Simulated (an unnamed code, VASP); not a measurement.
# TiTe2 (1T TiTe2 monolayer) in two plane-wave programs

One calculation is typed for both programs; each brings its own data sets. How far apart do they land? Of the first pair: The structure shown is the start of the unnamed-code relaxation below; VASP solves that cell, so the two are compared at the walk's first step.

Method: plane waves, with VASP 6.6.1 beside it; PBE, in the unnamed code.

### 1. Set-up

The cell holds 3 atoms: 1 Ti and 2 Te. Its edges and angles: a = 3.780 Å, b = 3.780 Å, c = 16.440 Å, α = 90.0°, β = 90.0°, γ = 120.0°. As first built, before any earlier steps moved the atoms or strained the cell (in the runner's words): own sheet built from covalent radii; start for a relaxation. Vacuum lies along c.

### 2. The unnamed code: relaxation, PBE

The unnamed code runs on its PAW soft_1 files.

The two programs are compared at the cell with which this relaxation starts, whose forces are those of its first step.

Input file input.yaml:

```yaml
crystal:
  lattice:
    - [3.7804908545, 0.0, 0.0]
    - [-1.8902454272, 3.2740011188, 0.0]
    - [0.0, 0.0, 16.44]
  atoms:
    - { symbol: Ti, position: [0.0, 0.0, 0.5] }
    - { symbol: Te, position: [0.3333333333, 0.6666666667, 0.6048298914] }
    - { symbol: Te, position: [0.6666666667, 0.3333333333, 0.3951701086] }
kpoints:
  mp_grid: { grid: [7, 7, 1] }
scf:
  occupations: { method: fermi_dirac, width: 0.05 }
  max_iter: 100
  lower_state_search: "off"
hamiltonian:
  xc: pbe
  pseudopotentials: { kind: paw, paw: { folder: soft_1 } }
relax:
  adjacent_minimum: "off"
  f_tol: 0.01
  max_steps: 60
  cell: { fix: [c, alpha, beta] }
```

Started as:

```bash
dft run input.yaml --threads 4 --pin off --max-ram 10240MiB --backend cpu --events-out ev --progress --plain --runs-dir out
```

Numbers of over 12 decimals in the logs are rounded to 6 here.

The log of the run:

```text
Engine: dft, aarch64-unknown-linux-gnu
Pseudopotentials: kind: paw
Pseudopotential: Ti, paw, valence charge 12, recommended cutoff 420 eV (normal), soft_1/Ti.paw
Pseudopotential: Te, paw, valence charge 16, recommended cutoff 420 eV (normal), soft_1/Te.paw
Functional definition: PBE
  parameter kappa = 0.804
  parameter beta = 0.066725
  exchange = pbe_x(kappa = kappa, mu = beta*pi^2/3)
  correlation = pbe_c(beta = beta)
Crystal: 3 atoms, lattice volume = 203.483 Å³
Basis set: ecut = 420 eV, 4003 PW (Γ), exchange–correlation on 54×54×240 points (8 copies of the dense FFT grid, shifted against one another)
Bands: 27, of which v1, the nominal top of the filled ones, is band 22 counted from 1 (21 counted from 0)
Symmetry: 12 space group operations
Space group: P-3m1 (ITA 164), of the structure as read, at distance tolerance 5.9e-5 Å
k-points: 8 of 49
Non-local potential: Ti, projectors of the file, l = 0: 3, l = 1: 2, l = 2: 3, l = 3: 1
Non-local potential: Te, projectors of the file, l = 0: 2, l = 1: 2, l = 2: 2, l = 3: 1
PAW form: soft (Blöchl's): semilocal exchange-correlation on the pseudo side does not see the compensation charge
PAW one-centre angular grid: Ti, 590 points (default); XC on 64 Gauss nodes
PAW one-centre angular grid: Te, 590 points (default); XC on 64 Gauss nodes
Initial density: superposition of atomic densities (neutral atoms: chi_scale 0, normalization atom)
Initial wavefunctions: pseudopotential atomic-orbital guess
Functional: x = pbe(κ = 0.804, μ = 0.219515), c = pbe(β = 0.066725)
iter 1 solved again at ethr=2.97e-3 eV; its pass at ethr=3.10e-3 eV (dr2=1.31e0 eV) is discarded
SCF iter   1: F=—  HF=-16462.128717 eV  |F-HF|=—  |Δ(HF+E_count)|=         —  Δρ=1.85e-2  dr2=1.34e0  ethr=2.97e-3  ⟨swp⟩=1.0  Hψ=1398  notcnv=0
preconditioner: auto → LDOS  [metal: Δε(μ)=0.087 eV  Ē_g=6.215 eV  σ=0.050 eV  W_gap=0.37  n_scr=40 (ndim 8)  ℏωp=10.4 eV  f_vac=0.557  D(μ)=2.06/eV (n_scr^D=6)  β→1.0]
SCF iter   2: F=—  HF=-16462.138896 eV  |F-HF|=—  |Δ(HF+E_count)|=   1.02e-2  Δρ=1.28e-2  dr2=1.67e0  ethr=2.97e-3  ⟨swp⟩=4.4  Hψ=567  notcnv=0
SCF iter   3: F=—  HF=-16461.850287 eV  |F-HF|=—  |Δ(HF+E_count)|=   2.89e-1  Δρ=4.01e-3  dr2=3.64e-2  ethr=2.97e-3  ⟨swp⟩=4.0  Hψ=522  notcnv=0
SCF iter   4: F=—  HF=-16461.845950 eV  |F-HF|=—  |Δ(HF+E_count)|=   4.34e-3  Δρ=1.12e-3  dr2=2.72e-3  ethr=8.28e-5  ⟨swp⟩=2.2  Hψ=389  notcnv=0
SCF iter   5: F=—  HF=-16461.845857 eV  |F-HF|=—  |Δ(HF+E_count)|=   9.33e-5  Δρ=3.01e-4  dr2=2.32e-4  ethr=6.19e-6  ⟨swp⟩=2.0  Hψ=383  notcnv=0
SCF iter   6: F=—  HF=-16461.845920 eV  |F-HF|=—  |Δ(HF+E_count)|=   6.31e-5  Δρ=8.84e-5  dr2=2.05e-5  ethr=5.27e-7  ⟨swp⟩=2.1  Hψ=288  notcnv=0
SCF iter   7: F=—  HF=-16461.845931 eV  |F-HF|=—  |Δ(HF+E_count)|=   1.06e-5  Δρ=1.68e-5  dr2=5.80e-7  ethr=4.65e-8  ⟨swp⟩=2.0  Hψ=280  notcnv=0
SCF iter   8: F=-16461.845931 eV  HF=-16461.845931 eV  |F-HF|=3.88e-8  |Δ(HF+E_count)|=   1.41e-7  Δρ=3.79e-6  dr2=2.41e-8  ethr=2.27e-10  ⟨swp⟩=5.8  Hψ=855  notcnv=0
SCF 1 converged in 8 iterations: F = -16461.845931 eV  dr2 = 2.41e-8
  greatest PAW one-centre occupation: 0.999 electrons in one spin orbital (limit 2), on the Ti atom at site 0 (counted from 0), in its partial waves of l = 0
relax step   1: F+E_penalty+E_count = -16461.84593080 eV  Δ(F+E_penalty+E_count) = +0.000e0 eV  max|allowed force component| = 5.078e-2 eV/Å  Δτ_max = 0.0000 Å  P = -0.014 GPa  Ω = 203.483 Å³  fix = [c, alpha, beta]  reactions: c +0.138 GPa  (8 SCF iters, dr2 threshold 1.00e-7 eV, accepted)
[...]
relax step   2: F+E_penalty+E_count = -16461.84703921 eV  Δ(F+E_penalty+E_count) = -1.108e-3 eV  max|allowed force component| = 7.414e-2 eV/Å  Δτ_max = 0.0261 Å  P = -0.166 GPa  Ω = 201.377 Å³  energy of the carried Pulay correction = +1.598e-4 eV  fix = [c, alpha, beta]  reactions: c -0.206 GPa  (6 SCF iters, dr2 threshold 1.61e-7 eV, accepted)
[...]
relax step   3: F+E_penalty+E_count = -16461.84774498 eV  Δ(F+E_penalty+E_count) = -7.058e-4 eV  max|allowed force component| = 1.089e-2 eV/Å  Δτ_max = 0.0078 Å  P = -0.039 GPa  Ω = 201.309 Å³  energy of the carried Pulay correction = +1.650e-4 eV  fix = [c, alpha, beta]  reactions: c -0.030 GPa  (5 SCF iters, dr2 threshold 3.00e-7 eV, accepted)
[...]
relax step   4: F+E_penalty+E_count = -16461.84781979 eV  Δ(F+E_penalty+E_count) = -7.481e-5 eV  max|allowed force component| = 3.010e-4 eV/Å  Δτ_max = 0.0002 Å  P = -0.003 GPa  Ω = 200.973 Å³  energy of the carried Pulay correction = +1.908e-4 eV  fix = [c, alpha, beta]  reactions: c +0.001 GPa  (5 SCF iters, dr2 threshold 7.41e-9 eV, accepted)
[...]
relax step   5: F+E_penalty+E_count = -16461.84761427 eV  Δ(F+E_penalty+E_count) = +2.055e-4 eV  max|allowed force component| = 3.478e-4 eV/Å  Δτ_max = 0.0000 Å  P = -0.002 GPa  Ω = 200.973 Å³  fix = [c, alpha, beta]  reactions: c +0.001 GPa  stress off target by 3.86e-3 GPa on what of the cell is left free  SCF on the basis re-selected at this cell (its energy is not comparable with the rows above)  (6 SCF iters)
basis re-selected at this cell: Δ(F+E_penalty+E_count) = +2.055e-4 eV, ΔP = +0.000 GPa vs the last step (what re-selecting the basis moved, of the pressure what is left beyond the Pulay correction that the steps carried, after the strain that the cell walked since its last selection, with what the two solves' SCF thresholds leave and, on support functions, any second-order correction that the steps lacked; it is no m [...]
SCF converged after 6 iterations
Free energy (F): -16461.847614 eV
Harris-Foulkes:  -16461.847614 eV  (|F-HF|=1.09e-11)
Internal energy: -16461.829245 eV  (E = F + TS)
E sigma→0 (E₀):  -16461.838430 eV
Entropy (-TS):   -0.018369 eV (-6.123 meV/atom)
Fermi energy:    1.098350 eV
--- Per-component energies (eV) ---
  E_band       = -1064.400105
  E_kinetic    = 623.155443
  E_local      = -21621.482573  (includes V_loc(G=0)·N_el)
  E_nonlocal   = 193.248286
  E_hartree    = 10528.126481
  E_xc         = -360.179170
  E_vxc        = -348.110595  (∫ρ·V_xc dr)
  E_paw        = -10385.684239  (= ΣΔE_a)
  E_vpaw       = -967.463861  (= ΣTr[D̂ρ^β])
  E_aug_tail   = 0.000106  (compensation charges beyond the density's cutoff)
  E_ewald      = 4560.986422
  E_smearing   = -0.018369  (= −TS)
  E_closure    = -0.000000  (closes the sum)
  Σ components = -16461.847614   (vs F -16461.847614, Δ=0.00e0)
--- Forces (eV/Å), atoms counted from 1 ---
  atom   1  Ti    -0.00000000     0.00000000     0.00000000
  atom   2  Te     0.00000000     0.00000000     0.00034784
  atom   3  Te    -0.00000000    -0.00000000    -0.00034784
  max |Σ_I F_I| component: 4.63e-18 eV/Å
--- Stress (GPa, compression-positive) ---
       -0.003862       0.000000      -0.000000
       -0.000000      -0.003862       0.000000
       -0.000000       0.000000       0.000983
  P = ⅓ Tr σ = -0.0022 GPa (-0.022 kbar)
--- Relaxed structure (4 steps of the walk, 4 accepted, 1 SCFs on fresh bases) ---
  F+E_penalty+E_count = -16461.84761427 eV   max|allowed force component| = 3.478e-4 eV/Å   (the final SCF, on the basis selected at the relaxed cell)
  cell:  # Å, volume = 200.9731 Å³
    - [3.757100, -2.8688936496942727e-11, 0]
    - [-1.878550, 3.253744, 0]
    - [0, 0, 16.44]
  atoms:
    - { symbol: Ti, position: [0, 0, 0.500000] }
    - { symbol: Te, position: [0.333333, 0.666667, 0.605958] }
    - { symbol: Te, position: [0.666667, 0.333333, 0.394042] }
```

Elapsed: 3.6 s, on 4 threads of Arm Neoverse V1, shared host; peak memory 0.49 GiB.

### 3. VASP: single point, PBE, start cell, pair 1

The same cell, functional, mesh and smearing now go to VASP, with its own data sets.

Lines of VASP's logs that name or quote its potential files are left out.

Input file INCAR:

```
SYSTEM = TiTe2
PREC = Accurate
ENCUT = 400
EDIFF = 1E-06
NELM = 120
ISMEAR = -1
SIGMA = 0.05
LREAL = .FALSE.
ALGO = Normal
GGA = PE
NBANDS = 18
LASPH = .TRUE.
LORBIT = 11
LWAVE = .FALSE.
LCHARG = .FALSE.
ISIF = 2
GGA_COMPAT = .FALSE.
```

Input file POSCAR:

```
TiTe2
1.0
    3.7804910000      0.0000000000      0.0000000000
   -1.8902450000      3.2740010000      0.0000000000
    0.0000000000      0.0000000000     16.4400000000
Ti Te
1 2
Direct
    0.0000000000      0.0000000000      0.5000000000
    0.3333331943      0.6666665649      0.6048298662
    0.6666665412      0.3333334351      0.3951701338
```

Input file KPOINTS:

```
Automatic mesh
0
Gamma
7 7 1
0 0 0
```

PAW data sets: Ti_sv and Te (PBE family, release 64).

Started as:

```bash
mpirun -np 1 vasp_std
```

The log of the run:

```text
[banner, memory and clock lines left out]
running    1 mpi-ranks, on    1 nodes
 distrk:  each k-point on    1 cores,    1 groups
 distr:  one band on    1 cores,    1 groups

 POSCAR found type information on POSCAR TiTe
 POSCAR found :  2 types and       3 ions
 LDA part: xc-table for (Slater+PW92), standard interpolation
 POSCAR, INCAR and KPOINTS ok, starting setup
 FFT: planning ... GRIDC
 FFT: planning ... GRID_SOFT
 FFT: planning ... GRID
 WAVECAR not read
 entering main loop
       N       E                     dE             d eps       ncg     rms          rms(c)
DAV:   1     0.134183874574E+03    0.13418E+03   -0.99939E+03   352   0.887E+02
DAV:   2    -0.201203879190E+01   -0.13620E+03   -0.13408E+03   368   0.234E+02
DAV:   3    -0.175712693752E+02   -0.15559E+02   -0.15496E+02   534   0.674E+01
DAV:   4    -0.185033183447E+02   -0.93205E+00   -0.92669E+00   372   0.155E+01
DAV:   5    -0.185972270239E+02   -0.93909E-01   -0.93870E-01   456   0.379E+00    0.119E+01
DAV:   6    -0.187366083338E+02   -0.13938E+00   -0.41472E+01   332   0.401E+01    0.166E+01
DAV:   7    -0.166310677516E+02    0.21055E+01   -0.45541E+01   378   0.375E+01    0.632E+00
DAV:   8    -0.162560397575E+02    0.37503E+00   -0.14129E+00   324   0.827E+00    0.259E+00
DAV:   9    -0.162053888071E+02    0.50651E-01   -0.99966E-01   406   0.649E+00    0.175E+00
DAV:  10    -0.161913362968E+02    0.14053E-01   -0.40935E-01   346   0.481E+00    0.101E+00
DAV:  11    -0.161801784272E+02    0.11158E-01   -0.88033E-02   336   0.226E+00    0.300E-01
DAV:  12    -0.161796723010E+02    0.50613E-03   -0.65555E-03   354   0.631E-01    0.202E-01
DAV:  13    -0.161793461130E+02    0.32619E-03   -0.10168E-03   370   0.146E-01    0.902E-02
DAV:  14    -0.161791827893E+02    0.16332E-03   -0.40539E-04   348   0.141E-01    0.306E-02
DAV:  15    -0.161791674209E+02    0.15368E-04   -0.11483E-04   322   0.502E-02    0.411E-02
DAV:  16    -0.161792184921E+02   -0.51071E-04   -0.72487E-05   354   0.555E-02    0.371E-02
DAV:  17    -0.161792925985E+02   -0.74106E-04   -0.23298E-05   362   0.336E-02    0.187E-02
DAV:  18    -0.161793811256E+02   -0.88527E-04   -0.93184E-06   370   0.162E-02    0.104E-02
DAV:  19    -0.161794017032E+02   -0.20578E-04   -0.99564E-07   244   0.574E-03    0.906E-03
DAV:  20    -0.161794282253E+02   -0.26522E-04   -0.10428E-06   304   0.435E-03    0.591E-03
DAV:  21    -0.161794317134E+02   -0.34881E-05   -0.14020E-07   234   0.189E-03    0.285E-03
DAV:  22    -0.161794324612E+02   -0.74781E-06   -0.11282E-07   186   0.202E-03
   1 F= -.16179432E+02 E0= -.16170628E+02  d E =-.176096E-01
```

Hardware: 1 MPI rank of Intel Xeon Platinum 8559C (Emerald Rapids), shared host.

[end of part 1 of 2]

[Lines on the potential files, build, host, timing and source positions are cut from VASP's logs without a mark.]

[Logs are printed without paths, hosts, clocks, repeated set-up lines and the standing remarks that a program may print on its own settings, such as how far it seeks lower states.]

[Hosts, paths, dates, database ids (printed as entryN), source tags and the programs' standing remarks are cut or masked in the printed files.]

[VASP runs that did not converge can be left out without a line of their own.]
